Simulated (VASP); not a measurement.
Calculation: PW91 GGA, VASP's PBE PAW potentials (set 64) (plane waves; VASP 6.6.1).

Input for VASP

**POSCAR**
```
Mg atom
1
   12.0000000000     0.0000000000     0.0000000000
    0.0000000000    12.5000000000     0.0000000000
    0.0000000000     0.0000000000    13.0000000000
Mg
1
Direct
  0.0000000000   0.0000000000   0.0000000000
```

INCAR:
```
ISPIN=2
PREC=Normal
SIGMA=0.01   ! width (eV)
ISMEAR=0   ! Gaussian
NELM=200   ! most electronic steps
LWAVE=.FALSE.
SYSTEM=Mg atom
NUPDOWN=0
LORBIT=10
ALGO=All   ! all-band CG
EDIFF=1E-6
LCHARG=.FALSE.
LREAL=.FALSE.   ! projection in real space or not
ENCUT=520
LASPH=.TRUE.
MAGMOM=0
ISYM=0
GGA=91
```

**KPOINTS**
```
Regular mesh
0
Gamma
 1 1 1
```

POTCAR, in this order: Mg (PBE.64 set). Program: vasp_gam. Read from the step before: WAVECAR.

The resulting files:

OUTCAR:
```
 ion  position               nearest neighbor table
   1  0.000  0.000  0.000-
 Subroutine IBZKPT returns following result:
 Found      1 irreducible k-points:

 Following reciprocal coordinates:
            Coordinates               Weight
  0.000000  0.000000  0.000000      1.000000
   k-points           NKPTS =      1   k-points in BZ     NKDIM =      1   number of bands    NBANDS=      5
   number of dos      NEDOS =    301   number of ions     NIONS =      1
   total plane-waves  NPLWV = 392000
   dimension x,y,z NGX =    70 NGY =   70 NGZ =   80
   dimension x,y,z NGXF=   140 NGYF=  140 NGZF=  160
   ions per type =               1
   PREC   = normal    normal or accurate (medium, high low for compatibility)
   ISTART =      1    job   : 0-new  1-cont  2-samecut
   ICHARG =      0    charge: 1-file 2-atom 10-const
   ISPIN  =      2    spin polarized calculation?
   LNONCOLLINEAR =      F non collinear calculations
   LSORBIT =      F    spin-orbit coupling
   INIWAV =      1    electr: 0-lowe 1-rand  2-diag
   ENCUT  =  520.0 eV  38.22 Ry    6.18 a.u.  22.31 23.24 24.17*2*pi/ulx,y,z
   NELM   =    200;   NELMIN=  2; NELMDL=  0     # of ELM steps
   EDIFF  = 0.1E-05   stopping-criterion for ELM
   LREAL  =      F    real-space projection
...
```

### OSZICAR
```
       N       E                     dE             d eps       ncg     rms           ort
SDA:   1     0.816688484794E-02    0.81669E-02    0.00000E+00     5   0.198E-02   0.000E+00
CGA:   2     0.758706261419E-02   -0.57982E-03   -0.58144E-03     5   0.466E-04  -0.164E-04
CGA:   3     0.756986847929E-02   -0.17194E-04   -0.16936E-04     5   0.448E-05   0.166E-05
CGA:   4     0.756771877801E-02   -0.21497E-05   -0.21200E-05     5   0.797E-06   0.131E-06
SDA:   5     0.756730347631E-02   -0.41530E-06   -0.49014E-06     5   0.257E-06  -0.213E-06
   1 F= 0.75673035E-02 E0= 0.75673035E-02  d E =-.888371E-16  mag=     0.0000
```

OUTCAR:
```
------------------------ aborting loop because EDIFF is reached ----------------------------------------
  FORCE on cell =-STRESS in cart. coord.  units (eV):
  Direction    XX          YY          ZZ          XY          YZ          ZX
  --------------------------------------------------------------------------------------
  Total       -0.0032607     -0.0017569     -0.0009225      0.0000000      0.0000001      0.0000000
  in kB       -0.0026790     -0.0014435     -0.0007579      0.0000000      0.0000001      0.0000000
  external PRESSURE =      -0.0016268 kB  Pullay stress =       0.0000000 kB
  volume of cell :     1950.00
      direct lattice vectors                 reciprocal lattice vectors
    12.000000000  0.000000000  0.000000000     0.083333333  0.000000000  0.000000000
     0.000000000 12.500000000  0.000000000     0.000000000  0.080000000  0.000000000
     0.000000000  0.000000000 13.000000000     0.000000000  0.000000000  0.076923077
 POSITION                                       TOTAL-FORCE (eV/Angst)
 -----------------------------------------------------------------------------------
      0.00000      0.00000      0.00000        -0.000000      0.000000      0.000000
 -----------------------------------------------------------------------------------
    total drift:                               -0.000000      0.000000      0.000000
  FREE ENERGIE OF THE ION-ELECTRON SYSTEM (eV)
  ---------------------------------------------------
  free  energy   TOTEN  =         0.0075673035 eV

  energy  without entropy=        0.0075673035  energy(sigma->0) =        0.00756730

 total charge

# of ion       s       p       d       tot
------------------------------------------
    1        0.360   0.000   0.000   0.360

 magnetization (x)

# of ion       s       p       d       tot
------------------------------------------
    1       -0.000   0.000   0.000  -0.000
```
(Selected blocks of OUTCAR.)

The two valence electrons are paired in the 3s shell, which is the ground state of Mg.

The cell is a free atom in a box.
